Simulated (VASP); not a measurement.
Here is the system:

```cif
data_C4Ta4
_chemical_formula_sum 'Ta4 C4'
_space_group_name_H-M_alt 'Fm-3m'
_space_group_IT_number 225
_space_group_name_Hall '-F 4 2 3'
_cell_length_a 4.47858
_cell_length_b 4.47858
_cell_length_c 4.47858
_cell_angle_alpha 90.000
_cell_angle_beta 90.000
_cell_angle_gamma 90.000
loop_
_atom_site_label
_atom_site_type_symbol
_atom_site_symmetry_multiplicity
_atom_site_Wyckoff_symbol
_atom_site_fract_x
_atom_site_fract_y
_atom_site_fract_z
_atom_site_occupancy
Ta1 Ta 4 a 0.00000 0.00000 0.00000 1
C1 C 4 b 0.50000 0.50000 0.50000 1
```
(The calculation used a cell of 2 atoms; values per cell refer to that cell.)

All values below come from PBE GGA, VASP's PBE PAW potentials (set 64) (plane waves; VASP 6.6.1). Run with 600 eV cut-off, 14×14×14 Γ-centred mesh, first-order Methfessel-Paxton smearing of 0.10 eV, potentials Ta_pv C.

Each relaxation starts from this cell; other phases were not tried.

Task: The cell is relaxed at 2 GPa. What happens?

Result: The volume per atom goes from 11.23 to 11.16 Å³ (-0.6 %), and the cell becomes a = b = c = 4.4692 Å, α = β = γ = 90.00°, space group Fm-3m.

Task: The cell is relaxed at 20 GPa. What happens?

Result: The volume per atom goes from 11.23 to 10.63 Å³ (-5.4 %), and the cell becomes a = 4.397 Å, b = 4.397 Å, c = 4.397 Å, α = 90.00°, β = 90.00°, γ = 90.00°, space group Fm-3m.

Failed runs are left out, and for metals the shear rows, which the mesh's noise covers.

The compound is TaC in the rock salt structure. The electron count is odd and the run is not spin-polarised, which forces a metal.
